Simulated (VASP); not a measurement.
Elastic constants (GPa) of a crystal from PBEsol GGA, VASP's PBE PAW potentials (set 64) (VASP):

|  | xx | yy | zz | yz | xz | xy |
|---|---|---|---|---|---|---|
| xx | 17.7 | 12.7 | 12.7 | 0.0 | 0.0 | 0.0 |
| yy | 12.7 | 17.7 | 12.7 | 0.0 | 0.0 | 0.0 |
| zz | 12.7 | 12.7 | 17.7 | 0.0 | 0.0 | 0.0 |
| yz | 0.0 | 0.0 | 0.0 | 15.2 | 0.0 | 0.0 |
| xz | 0.0 | 0.0 | 0.0 | 0.0 | 15.2 | 0.0 |
| xy | 0.0 | 0.0 | 0.0 | 0.0 | 0.0 | 15.2 |

### Question
Work out the Voigt, Reuss and Hill moduli, Young's modulus and Poisson's ratio.

### Answer
All eigenvalues are positive (smallest 5.0 GPa), so the crystal is stable. K_V = (C11+C22+C33+2(C12+C13+C23))/9 = (53.1 + 2×38.1)/9 = 14.4 GPa; G_V = (53.1 − 38.1 + 3×45.6)/15 = 10.1 GPa. From the compliances, K_R = 14.4 GPa and G_R = 5.0 GPa. Hill: K = 14.4 GPa, G = 7.6 GPa, E = 9KG/(3K+G) = 19.3 GPa, ν = (3K−2G)/(2(3K+G)) = 0.276. K/G = 1.90, above Pugh's 1.75; universal anisotropy A^U = 5.09.

### Question
With a density of 2.67 g/cm³, what are the mean sound speeds?

### Answer
v_l = √((K+4G/3)/ρ) = 3.03 km/s and v_t = √(G/ρ) = 1.68 km/s. The crystal is K₃Sb (space group Fm-3m), cubic.

The structure comes from a computed database's K3Sb entry (Fm-3m); how it stands against other phases isn't given here. It was relaxed first.
